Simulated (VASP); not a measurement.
TaSe$_{2}$ (space group P6_3/mmc): the measured cell of entry 2310532 of the Crystallography Open Database is

```
CELL_PARAMETERS angstrom
      3.43000     0.00000     0.00000
     -1.71500     2.97047     0.00000
      0.00000     0.00000    12.71000
ATOMIC_POSITIONS crystal
  Ta 0.00000 0.00000 0.25000
  Ta 0.00000 0.00000 0.75000
  Se 0.33333 0.66667 0.11800
  Se 0.66667 0.33333 0.61800
  Se 0.33333 0.66667 0.38200
  Se 0.66667 0.33333 0.88200
```

The numbers are results of LDA (Ceperley-Alder, Perdew-Zunger), VASP's LDA PAW potentials (set 64) (plane waves; VASP), not measurements. Settings: 400 eV cut-off, 12×12×3 Γ-centred mesh, tetrahedra with Blöchl corrections, potentials Ta_pv Se.

The calculation is for a static lattice at zero pressure; the measurement, whose temperature isn't given here, holds thermal and zero-point expansion. The entry's conditions were not checked, so it may have been measured under pressure.

Q: How far does the relaxed conventional cell lie from the measured one?

A: 
|  | measured | computed | difference |
|---|---|---|---|
| a (Å) | 3.430 | 3.399 | -0.9 % |
| c (Å) | 12.710 | 12.156 | -4.4 % |
| V (Å³/atom) | 21.58 | 20.27 | -6.1 % |

The structure comes from a measured TaSe2 entry (P6_3/mmc) of the Crystallography Open Database, whose conditions weren't checked. It was relaxed first, which changed the volume by -6 %. Symmetry was kept, so distortions that lower it aren't found.
